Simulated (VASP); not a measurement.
The input files of a VASP run:

### INCAR
```
ALGO = Normal
EDIFF = 1E-6
ENCUT = 400
GGA = PS
ISIF = 2
ISMEAR = 0
LASPH = T
LCHARG = F
LMAXMIX = 4
LREAL = F
LWAVE = F
NELM = 100
PREC = Accurate
SIGMA = 0.01
SYSTEM = ZnO
```

File KPOINTS:
```
Automatic mesh
0
G
8 8 8
```

### POSCAR
```
ZnO
2.2792550
  0.0000000000   1.0000000000   1.0000000000
  1.0000000000   0.0000000000   1.0000000000
  1.0000000000   1.0000000000   0.0000000000
Zn O
1 1
Cart
  0.0000000000   0.0000000000   0.0000000000
  1.5000000000   1.5000000000   1.5000000000
```

POTCAR, in this order: Zn O (PBE.64 set). Program: vasp_std.

**Question.** Write an equivalent input for Quantum ESPRESSO's pw.x.

**Answer.** One equivalent input (not run):
```
&CONTROL
  calculation = 'scf'
  pseudo_dir = './pseudo'
  outdir = './out'
  tprnfor = .true.
  tstress = .true.
/
&SYSTEM
  ibrav = 0
  nat = 2
  ntyp = 2
  ecutwfc = 84
  occupations = 'smearing'
  smearing = 'gaussian'
  degauss = 0.000735
  input_dft = 'pbesol'
/
&ELECTRONS
  conv_thr = 7.3e-08
  electron_maxstep = 100
/
ATOMIC_SPECIES
  Zn 65.380 Zn.upf
  O 15.999 O.upf
CELL_PARAMETERS angstrom
     0.0000000    2.2792550    2.2792550
     2.2792550    0.0000000    2.2792550
     2.2792550    2.2792550    0.0000000
ATOMIC_POSITIONS crystal
  Zn   0.0000000  0.0000000  0.0000000
  O    0.7500000  0.7500000  0.7500000
K_POINTS automatic
  8 8 8 0 0 0
```
Limits of the translation: the potentials are each code's own (VASP's PAW set, PseudoDojo norm-conserving files in pw.x), so ENCUT and ecutwfc are chosen apart and not converted; conv_thr bounds pw.x's estimated SCF error, while EDIFF bounds the energy change between steps.

The structure comes from a computed database's ZnO entry (F-43m); how it stands against other phases isn't given here. The cell was not relaxed at this level.
